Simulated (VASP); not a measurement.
**VS2 (space group P6_3/mmc): computed properties**

Level of theory: PBEsol GGA, VASP's PBE PAW potentials (set 64) (plane waves; VASP 6.6.1).

For VS$_{2}$, the space group is P6_3/mmc (194) and the cell is a = 3.119 Å, b = 3.119 Å, c = 11.737 Å, α = 90.00°, β = 90.00°, γ = 120.00°. The volume per atom is 16.48 Å³/atom and the band gap (over mesh and band path) is none (metal, semimetal or under 0.01 eV). The cell moment is 0.00 μB, the band gap with spin-orbit coupling comes out as none (metallic) and the density comes out as 3.87 g/cm³.

```yaml
crystal:
  lattice:
    - [3.11864, 0.00000, 0.00000]
    - [-1.55932, 2.70083, 0.00000]
    - [0.00000, 0.00000, 11.73654]
  atoms:
    - { symbol: V, position: [0.66667, 0.33333, 0.75000] }
    - { symbol: V, position: [0.33333, 0.66667, 0.25000] }
    - { symbol: S, position: [0.33333, 0.66667, 0.87582] }
    - { symbol: S, position: [0.66667, 0.33333, 0.12418] }
    - { symbol: S, position: [0.66667, 0.33333, 0.37582] }
    - { symbol: S, position: [0.33333, 0.66667, 0.62418] }
```

The run has a spin-polarised start. Without a dispersion term in the relaxation, distances and binding between the weakly bound layers, chains or molecules are unreliable, and so is what depends on them. Other spin orders were not tried in this run.

The structure comes from a computed database's VS2 entry (P6_3/mmc); how it stands against other phases isn't given here. It was relaxed first, which changed the volume by -11 %. Symmetry was kept, so distortions that lower it aren't found.
